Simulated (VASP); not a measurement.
# CdAg (Amm2) in VASP: a series of runs, part 2 of 2

VASP 6.6.1. Earlier steps stand in the parts before.

## 3. Electric field gradients, PBEsol (14.22 Å³/atom)

This run uses another cell than the first one, of 14.22 Å³/atom.

Contents of INCAR:

```
PREC = Accurate
ENCUT = 520
EDIFF = 1E-8
ISMEAR = -1
SIGMA = 0.05
LREAL = False
LASPH = True
NELM = 100
ALGO = Normal
ISIF = 2
LWAVE = False
LCHARG = False
GGA = PS
LEFG = True
NBANDS = 18
```

Contents of KPOINTS:

```
Automatic mesh
0
Gamma
  8 14 14
```

Contents of POSCAR:

```
CdAg
1.0
    4.3859629721      0.0000000000      0.0000000000
    0.0000000000      1.3662381067      2.3732437844
    0.0000000000     -1.3662381067      2.3732437844
Cd Ag
1 1
Direct
    0.5000000000      0.6660401679      0.6660401679
    0.0000000000      0.3339598321      0.3339598321
```

Potentials or basis: VASP PAW PBE potentials, release 64 (Cd, Ag).

On the command line:

```console
> cat potpaw_PBE.64/Cd/POTCAR potpaw_PBE.64/Ag/POTCAR > POTCAR
> mpirun -np 1 vasp_std > vasp.out
```

OUTCAR:

```text
PREC = Accurate
   ENCUT = 520
   EDIFF = 1E-8
   ISMEAR = -1
   LREAL = False
   LASPH = True
   NELM = 100
   ISIF = 2
   GGA = PS

 ion  position               nearest neighbor table
   1  0.500  0.666  0.666-   2 2.70   2 2.70   2 2.70   2 2.70   2 2.70   2 2.70
   2  0.000  0.334  0.334-   1 2.70   1 2.70   1 2.70   1 2.70   1 2.70   1 2.70

  LATTYP: Found a base centered orthorhombic cell.
 ALAT       =     2.7324762134
 B/A-ratio  =     1.7370645518
 C/A-ratio  =     1.6051239351

  Lattice vectors:

 A1 = (   0.0000000000,   1.3662381067,  -2.3732437844)
 A2 = (   0.0000000000,   1.3662381067,   2.3732437844)
 A3 = (   4.3859629721,   0.0000000000,   0.0000000000)

Analysis of symmetry for initial positions (statically):
=====================================================================
 Subroutine PRICEL returns:
 Original cell was already a primitive cell.

 Routine SETGRP: Setting up the symmetry group for a
 base centered orthorhombic supercell.

 Subroutine GETGRP returns: Found  4 space group operations
 (whereof  4 operations were pure point group operations)
 out of a pool of  8 trial point group operations.

The static configuration has the point symmetry C_2v.

Analysis of symmetry for dynamics (positions and initial velocities):
=====================================================================
 Subroutine PRICEL returns:
 Original cell was already a primitive cell.

 Routine SETGRP: Setting up the symmetry group for a
 base centered orthorhombic supercell.

 Subroutine GETGRP returns: Found  4 space group operations
 (whereof  4 operations were pure point group operations)
 out of a pool of  8 trial point group operations.

The dynamic configuration has the point symmetry C_2v.
[... 151 lines left out ...]
 fundamental gap:      0.0010607315
 Fermi energy:         8.9582255789

 k-point     1 :       0.0000    0.0000    0.0000
  band No.  band energies     occupation
      1      -2.6099      2.00000
      2      -1.8733      2.00000
      3      -1.2479      2.00000
      4      -1.2217      2.00000
      5      -0.2463      2.00000
      6      -0.2355      2.00000
[... 481 lines left out ...]
      5      -0.2469      2.00000
      6       0.9259      2.00000
[... 10 lines left out ...]
     17      23.5688      0.00000
     18      25.3240      0.00000

 [... further k-points ...]
[... 5 lines left out ...]
  --------------------------------------------------------------------------------------
  -------------------------------------------------------------------------------------
  Total        8.3065423      8.2398825      8.2077550      0.0000000      0.0000000      0.0000000
  in kB      467.9152073    464.1601996    462.3504275      0.0000000      0.0000000      0.0000000
  external PRESSURE =     464.8086115 kB  Pullay stress =       0.0000000 kB

 VOLUME and BASIS-vectors are now :
 -----------------------------------------------------------------------------
  energy-cutoff  :      520.00
  volume of cell :       28.44
      direct lattice vectors                 reciprocal lattice vectors
     4.385962972  0.000000000  0.000000000     0.228000101  0.000000000  0.000000000
     0.000000000  1.366238107  2.373243784     0.000000000  0.365968419  0.210682107
     0.000000000 -1.366238107  2.373243784     0.000000000 -0.365968419  0.210682107

 POSITION                                       TOTAL-FORCE (eV/Angst)
 -----------------------------------------------------------------------------------
      2.19298      0.00000      3.16135         0.000000      0.000000      0.001336
      0.00000      0.00000      1.58514         0.000000      0.000000     -0.001336
 -----------------------------------------------------------------------------------
    total drift:                                0.000000      0.000000     -0.000137

  FREE ENERGIE OF THE ION-ELECTRON SYSTEM (eV)
  ---------------------------------------------------
  free  energy   TOTEN  =        -3.7302618384 eV

  energy  without entropy=       -3.7252636619  energy(sigma->0) =       -3.72776275

 Electric field gradients (V/A^2)
---------------------------------------------------------------------
 ion       V_xx      V_yy      V_zz      V_xy      V_xz      V_yz
---------------------------------------------------------------------
   1     -30.344    14.929    15.415     0.000    -0.000     0.000
   2       8.666    -4.046    -4.620    -0.000    -0.000     0.000
---------------------------------------------------------------------

 Electric field gradients after diagonalization (V/A^2)
 (convention: |V_zz| > |V_xx| > |V_yy|)
----------------------------------------------------------------------
 ion       V_xx      V_yy      V_zz     asymmetry (V_yy - V_xx)/ V_zz
----------------------------------------------------------------------
   1      15.415    14.929   -30.344       0.016
   2      -4.620    -4.046     8.666       0.066
----------------------------------------------------------------------

           NMR quadrupolar parameters

 Cq : quadrupolar parameter    Cq=e*Q*V_zz/h
 eta: asymmetry parameters     (V_yy - V_xx)/ V_zz
 Q  : nuclear electric quadrupole moment in mb (millibarn)
----------------------------------------------------------------------
 ion       Cq(MHz)       eta       Q (mb)
----------------------------------------------------------------------
   1      -0.073       0.016       1.000
   2       0.021       0.066       1.000
----------------------------------------------------------------------
```

Wall time 36 s (1 thread of Intel Xeon 6975P-C (Granite Rapids), shared host); peak memory 0.26 GiB.

What came out:

* Free energy: -3.7303 eV
* Pressure: 46.5 GPa
* Band gap on the k mesh: zero (an odd number of electrons rules out a gap without spin polarisation)
* Largest electric field gradient by atom: Cd -30.3; Ag +8.7 V/Å²

Stress tensor (GPa, compression positive):
```
46.79  0.00  0.00
 0.00 46.42  0.00
 0.00  0.00 46.24
```

Electric field gradients, principal values (V/Å²):
```csv
atom,least,middle,greatest (by size)
1 Cd,14.929,15.415,-30.344
2 Ag,-4.046,-4.620,8.666
```

Caveat: the cell stands under pressure; without QUAD_EFG the Cq values of the log hold for a quadrupole moment of 1 mb, not for the nuclei; the PAW data sets were made with another functional, which shifts forces and pressure a little.

## 4. Electric field gradients, PBEsol (18.96 Å³/atom)

This run uses another cell than the first one, of 18.96 Å³/atom.

Contents of INCAR:

```
SYSTEM = CdAg
PREC = Accurate
ENCUT = 520
EDIFF = 1E-8
ISMEAR = -1
SIGMA = 0.05
LREAL = .False.
LASPH = .True.
NELM = 100
ALGO = Normal
ISIF = 2
LWAVE = .False.
LCHARG = .False.
GGA = PS
LEFG = .True.
NBANDS = 18
```

Contents of KPOINTS:

```
regular mesh
0
Gamma
  8 14 14
  0 0 0
```

Contents of POSCAR:

```
CdAg
1.0
    4.7054157572      0.0000000000      0.0000000000
    0.0000000000      1.5256317089      2.6413425949
    0.0000000000     -1.5256317089      2.6413425949
Cd Ag
1 1
Direct
    0.5000000000      0.6667112707      0.6667112707
    0.0000000000      0.3332887293      0.3332887293
```

Potentials or basis: VASP PAW PBE potentials, release 64 (Cd, Ag).

On the command line:

```console
> cat potpaw_PBE.64/Cd/POTCAR potpaw_PBE.64/Ag/POTCAR > POTCAR
> mpirun -np 1 vasp_std > vasp.out
```

OUTCAR:

```text
SYSTEM = CdAg
   PREC = Accurate
   ENCUT = 520
   EDIFF = 1E-8
   ISMEAR = -1
   LREAL = .False.
   LASPH = .True.
   NELM = 100
   ISIF = 2
   GGA = PS

 ion  position               nearest neighbor table
   1  0.500  0.667  0.667-   2 2.94   2 2.94   2 2.94   2 2.94   2 2.94   2 2.94
   2  0.000  0.333  0.333-   1 2.94   1 2.94   1 2.94   1 2.94   1 2.94   1 2.94

  LATTYP: Found a base centered orthorhombic cell.
 ALAT       =     3.0512634178
 B/A-ratio  =     1.7313107610
 C/A-ratio  =     1.5421204639

  Lattice vectors:

 A1 = (   0.0000000000,   1.5256317089,  -2.6413425949)
 A2 = (   0.0000000000,   1.5256317089,   2.6413425949)
 A3 = (   4.7054157572,   0.0000000000,   0.0000000000)

Analysis of symmetry for initial positions (statically):
=====================================================================
 Subroutine PRICEL returns:
 Original cell was already a primitive cell.

 Routine SETGRP: Setting up the symmetry group for a
 base centered orthorhombic supercell.

 Subroutine GETGRP returns: Found  4 space group operations
 (whereof  4 operations were pure point group operations)
 out of a pool of  8 trial point group operations.

The static configuration has the point symmetry C_2v.

Analysis of symmetry for dynamics (positions and initial velocities):
=====================================================================
 Subroutine PRICEL returns:
 Original cell was already a primitive cell.

 Routine SETGRP: Setting up the symmetry group for a
 base centered orthorhombic supercell.

 Subroutine GETGRP returns: Found  4 space group operations
 (whereof  4 operations were pure point group operations)
 out of a pool of  8 trial point group operations.

The dynamic configuration has the point symmetry C_2v.

 Subroutine INISYM returns: Found  4 space group operations
 (whereof  4 operations are pure point group operations),
 and found     1 'primitive' translations

----------------------------------------------------------------------------------------

                                     Primitive cell

  volume of cell :      37.9230

  direct lattice vectors                    reciprocal lattice vectors
     4.705415757  0.000000000  0.000000000     0.212521072  0.000000000  0.000000000
     0.000000000  1.525631709  2.641342595     0.000000000  0.327733094  0.189297670
     0.000000000 -1.525631709  2.641342595     0.000000000 -0.327733094  0.189297670

  length of vectors
     4.705415757  3.050285694  3.050285694     0.212521072  0.378474027  0.378474027

  position of ions in fractional coordinates (direct lattice)
     0.500000000  0.666711271  0.666711271
     0.000000000  0.333288729  0.333288729

  ion indices of the primitive-cell ions
   primitive index   ion index
                 1           1
                 2           2

----------------------------------------------------------------------------------------

 KPOINTS: regular mesh

Automatic generation of k-mesh.
 Grid dimensions read from file:
 generate k-points for:    8   14   14

 Generating k-lattice:

[... 63 lines left out ...]
   EDIFFG = 0.1E-06   stopping-criterion for IOM
   NSW    =      0    number of steps for IOM
   IBRION =     -1    ionic relax: 0-MD 1-quasi-New 2-CG
   NFREE  =      0    steps in history (QN), initial steepest desc. (CG)
   ISIF   =      2    stress and relaxation
   ISYM   =      2    0-nonsym 1-usesym 2-fastsym
   POTIM  = 0.5000    time-step for ionic-motion
   TEBEG  =    0.0;   TEEND  =   0.0 temperature during run
   PSTRESS=    0.0 pullay stress
   NELECT =      23.0000    total number of electrons
   NUPDOWN=      -1.0000    fix difference up-down
   EMIN   =  10.00;   EMAX   =-10.00  energy-range for DOS
   EFERMI =   0.00;   METHOD = LEGACY
   ISMEAR =    -1;   SIGMA  =   0.05  broadening in eV -4-tet -1-fermi 0-gaus
   EFERMI_NEDOS =   21; number of points for ismear=-14 and -15
   IALGO  =     38    algorithm
   IMIX   =      4    mixing-type and parameters
     AMIX     =   0.40;   BMIX     =  1.00
     AMIX_MAG =   1.60;   BMIX_MAG =  1.00
  volume/ion in A,a.u.               =      18.96       127.96
  Fermi-wavevector in a.u.,A,eV,Ry     =   1.385745  2.618678 26.127118  1.920289
  Thomas-Fermi vector in A             =   2.510126
   LORBIT       =      0    0 simple, 1 ext, 2 COOP (PROOUT), +10 PAW based schemes
   GGA     = PS    functional components
   LHFCALC =     F    Hartree Fock is set to
   AEXX    =    0.0000 exact exchange contribution
   IVDW    =     0    specifies the selected vdW correction
   LEPSILON=     F    determine dielectric tensor
   LRPA    =     F    only Hartree local field effects (RPA)
 non-spin polarized calculation
  energy-cutoff  :      520.00
  volume of cell :       37.92
 maximum number of plane-waves:      1043
 NGX is ok and might be reduce to    36
   NGX = 17   NGY = 11   NGZ = 11

 number of electron      23.0000009 magnetization

 Free energy of the ion-electron system (eV)
  ---------------------------------------------------
  ext. energy  EPLUGINS =         0.00000000
  ---------------------------------------------------
  free energy    TOTEN  =        -4.61017361 eV

  energy without entropy =       -4.60691392  energy(sigma->0) =       -4.60854377

 E-fermi :   5.2844     XC(G=0): -11.8674

 val. band max:        5.2323094627   @ k =   0.2500   0.3571   0.3571
 cond. band min:       5.3046063818   @ k =   0.0000  -0.3571   0.2857
 fundamental gap:      0.0722969191
 Fermi energy:         5.2844432108

 k-point     1 :       0.0000    0.0000    0.0000
  band No.  band energies     occupation
      1      -4.1440      2.00000
      2      -3.6665      2.00000
      3      -3.6644      2.00000
      4      -3.2787      2.00000
      5      -3.1444      2.00000
      6      -3.1438      2.00000
[... 481 lines left out ...]
      5      -3.1396      2.00000
      6      -0.8643      2.00000
[... 10 lines left out ...]
     17      18.5061      0.00000
     18      18.9718      0.00000

 [... further k-points ...]
[... 5 lines left out ...]
  --------------------------------------------------------------------------------------
  -------------------------------------------------------------------------------------
  Total       -0.7124056     -0.7532263     -0.7471553      0.0000000      0.0000000      0.0000000
  in kB      -30.0978515    -31.8224514    -31.5659603      0.0000000      0.0000000      0.0000000
  external PRESSURE =     -31.1620877 kB  Pullay stress =       0.0000000 kB

 VOLUME and BASIS-vectors are now :
 -----------------------------------------------------------------------------
  energy-cutoff  :      520.00
  volume of cell :       37.92
      direct lattice vectors                 reciprocal lattice vectors
     4.705415757  0.000000000  0.000000000     0.212521072  0.000000000  0.000000000
     0.000000000  1.525631709  2.641342595     0.000000000  0.327733094  0.189297670
     0.000000000 -1.525631709  2.641342595     0.000000000 -0.327733094  0.189297670

 POSITION                                       TOTAL-FORCE (eV/Angst)
 -----------------------------------------------------------------------------------
      2.35271      0.00000      3.52203         0.000000      0.000000     -0.000099
      0.00000      0.00000      1.76066         0.000000      0.000000      0.000099
 -----------------------------------------------------------------------------------
    total drift:                                0.000000      0.000000     -0.000013

  FREE ENERGIE OF THE ION-ELECTRON SYSTEM (eV)
  ---------------------------------------------------
  free  energy   TOTEN  =        -4.6101736093 eV

  energy  without entropy=       -4.6069139223  energy(sigma->0) =       -4.60854377

 Electric field gradients (V/A^2)
---------------------------------------------------------------------
 ion       V_xx      V_yy      V_zz      V_xy      V_xz      V_yz
---------------------------------------------------------------------
   1     -28.998    14.613    14.385     0.000     0.000     0.000
   2       0.682    -0.280    -0.402     0.000     0.000     0.000
---------------------------------------------------------------------

 Electric field gradients after diagonalization (V/A^2)
 (convention: |V_zz| > |V_xx| > |V_yy|)
----------------------------------------------------------------------
 ion       V_xx      V_yy      V_zz     asymmetry (V_yy - V_xx)/ V_zz
----------------------------------------------------------------------
   1      14.613    14.385   -28.998       0.008
   2      -0.402    -0.280     0.682       0.180
----------------------------------------------------------------------

           NMR quadrupolar parameters

 Cq : quadrupolar parameter    Cq=e*Q*V_zz/h
 eta: asymmetry parameters     (V_yy - V_xx)/ V_zz
 Q  : nuclear electric quadrupole moment in mb (millibarn)
----------------------------------------------------------------------
 ion       Cq(MHz)       eta       Q (mb)
----------------------------------------------------------------------
   1      -0.070       0.008       1.000
   2       0.002       0.180       1.000
----------------------------------------------------------------------
```

stdout:

```text
POSCAR found type information on POSCAR CdAg
 POSCAR found :  2 types and       2 ions
 scaLAPACK will be used
 -----------------------------------------------------------------------------
|                                                                             |
|                                                                             |
|     You enforced a specific xc type in the INCAR file but a different       |
|     I HOPE YOU KNOW WHAT YOU ARE DOING!                                     |
|                                                                             |
 -----------------------------------------------------------------------------

 LDA part: xc-table for (Slater+PW92), standard interpolation
 POSCAR, INCAR and KPOINTS ok, starting setup
 FFT: planning ... GRIDC
 FFT: planning ... GRID_SOFT
 FFT: planning ... GRID
 WAVECAR not read
 entering main loop
ion   1

ion   2
```

Run time: 46 s. Hardware: 1 thread of Intel Xeon 6975P-C (Granite Rapids), shared host; peak memory 0.31 GiB.

What came out:

| Item | Value |
| --- | --- |
| Free energy | -4.6102 eV |
| Pressure | -3.1 GPa |
| Band gap on the k mesh | zero (an odd number of electrons rules out a gap without spin polarisation) |
| Largest electric field gradient by atom | Cd -29.0; Ag +0.7 V/Å² |

Stress tensor (GPa, compression positive):
```
-3.01  0.00  0.00
 0.00 -3.18  0.00
 0.00  0.00 -3.16
```

Electric field gradients, principal values (V/Å²):
```
atom   least  middle  greatest (by size)
1 Cd  14.385  14.613             -28.998
2 Ag  -0.280  -0.402               0.682
```

Caveat: the cell stands under tension; without QUAD_EFG the Cq values of the log hold for a quadrupole moment of 1 mb, not for the nuclei; the PAW data sets were made with another functional, which shifts forces and pressure a little.

## 5. Overview

| cell | gap on the mesh (eV) | pressure (GPa) |
| --- | --- | --- |
| a = 3.981, b = 2.459, c = 2.459 Å, angles 60.1, 90.0, 90.0°, 2 atoms, atomic positions A | none | 246.1 |
| a = 4.386, b = 2.738, c = 2.738 Å, angles 59.9, 90.0, 90.0°, 2 atoms, atomic positions B | none | 46.5 |
| a = 4.705, b = 3.050, c = 3.050 Å, angles 60.0, 90.0, 90.0°, 2 atoms, atomic positions C | none | -3.1 |

Alike in all rows: task electric field gradients; level PBEsol; potentials or basis VASP PAW PBE potentials, release 64 (Cd, Ag); no spin polarisation; k mesh 8 × 14 × 14; cutoff (eV) 520; smearing fermi-dirac 0.05 eV.

Caveats: the PAW data sets were made with another functional, which shifts forces and pressure a little; the cell stands under pressure (at least some runs); the cell stands under tension (at least some runs).

Total energies depend on the potentials used, so only differences within one code and one set of settings carry meaning.

The gap in the log of VASP goes by the Fermi energy; the results here count the filled bands.